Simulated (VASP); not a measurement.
All values below come from PBEsol GGA, VASP's PBE PAW potentials (set 64) (plane waves; VASP).

The input files of a VASP run:

KPOINTS:
```
Automatic mesh
0
Gamma
8 8 6
0 0 0
```

INCAR:
```
# general
SYSTEM  = SrAlSi
PREC    = Accurate
ENCUT   = 530   # plane-wave cut-off (eV)
LREAL   = .False.
LASPH   = .True.   # aspherical one-centre terms

# electronic loop
EDIFF   = 1E-7   # SCF stop (eV)
NELM    = 100   # most electronic steps
ALGO    = Normal
LMAXMIX = 4   # l cut-off of mixed one-centre charges

# smearing
ISMEAR  = 1
SIGMA   = 0.1   # width (eV)

# functional
GGA     = PS   # PBEsol

# ions
IBRION  = 6   # finite differences
NSW     = 1   # most ionic steps
ISIF    = 3
POTIM   = 0.015   # step
NFREE   = 2

# output
LWAVE   = .False.
LCHARG  = .False.
```

POSCAR:
```
SrAlSi
1
    4.2398634195     0.0000000000     0.0000000000
   -2.1199317097     3.6718289925     0.0000000000
    0.0000000000    -0.0000000000     4.6638673603
Sr Al Si
1 1 1
Direct
  0.0000000000   1.0000000000   1.0000000000
  0.6666670000   0.3333330000   0.5000000000
  0.3333330000   0.6666670000   0.5000000000
```

POTCAR, in this order: Sr_sv Al Si (PBE.64 set). Program: vasp_std.

What VASP printed:

OUTCAR:
```


   1 f  =   13.017638 THz    81.792231 2PiTHz  434.221658 cm-1    53.836600 meV

   2 f  =   13.017636 THz    81.792221 2PiTHz  434.221606 cm-1    53.836594 meV

   3 f  =    5.524542 THz    34.711724 2PiTHz  184.278902 cm-1    22.847662 meV

   4 f  =    4.765726 THz    29.943943 2PiTHz  158.967524 cm-1    19.709452 meV

   5 f  =    4.765726 THz    29.943939 2PiTHz  158.967505 cm-1    19.709450 meV

   6 f  =    3.325673 THz    20.895822 2PiTHz  110.932522 cm-1    13.753874 meV

   7 f/i=    0.000489 THz     0.003073 2PiTHz    0.016315 cm-1     0.002023 meV

   8 f/i=    0.000489 THz     0.003073 2PiTHz    0.016315 cm-1     0.002023 meV

   9 f/i=    0.000867 THz     0.005446 2PiTHz    0.028910 cm-1     0.003584 meV

 ELASTIC MODULI CONTR FROM IONIC RELAXATION (kBar)
 Direction    XX          YY          ZZ          XY          YZ          ZX
 --------------------------------------------------------------------------------
 XX        -115.9219    115.9219     -0.0000     -0.0000      0.0000     -0.0000
 YY         115.9219   -115.9219      0.0000     -0.0000      0.0000      0.0000
 ZZ          -0.0000      0.0000     -0.0000     -0.0000      0.0000      0.0000
 XY          -0.0000     -0.0000     -0.0000   -115.9219      0.0000     -0.0000
 YZ           0.0000      0.0000      0.0000      0.0000      0.0000      0.0000
 ZX          -0.0000      0.0000      0.0000     -0.0000      0.0000     -0.0000
 --------------------------------------------------------------------------------

 TOTAL ELASTIC MODULI (kBar)
 Direction    XX          YY          ZZ          XY          YZ          ZX
 --------------------------------------------------------------------------------
 XX        1455.3136    452.3864    199.5410      0.0000     -0.0000     -0.0000
 YY         452.3864   1455.3129    199.5410      0.0000      0.0000      0.0000
 ZZ         199.5410    199.5410    763.5885      0.0000      0.0000      0.0000
 XY           0.0000      0.0000      0.0000    501.4634      0.0000     -0.0000
 YZ           0.0000      0.0000      0.0000      0.0000    402.9306      0.0000
 ZX          -0.0000      0.0000      0.0000     -0.0000      0.0000    402.9307
 --------------------------------------------------------------------------------
```
(Selected blocks of OUTCAR.)

Finite-difference elastic constants of metals are sensitive to mesh and smearing; shear constants can be off by tens of GPa.

The structure comes from a computed database's SrAlSi entry (P-6m2); how it stands against other phases isn't given here. It was relaxed first. The electron count is odd and the run is not spin-polarised, which forces a metal.
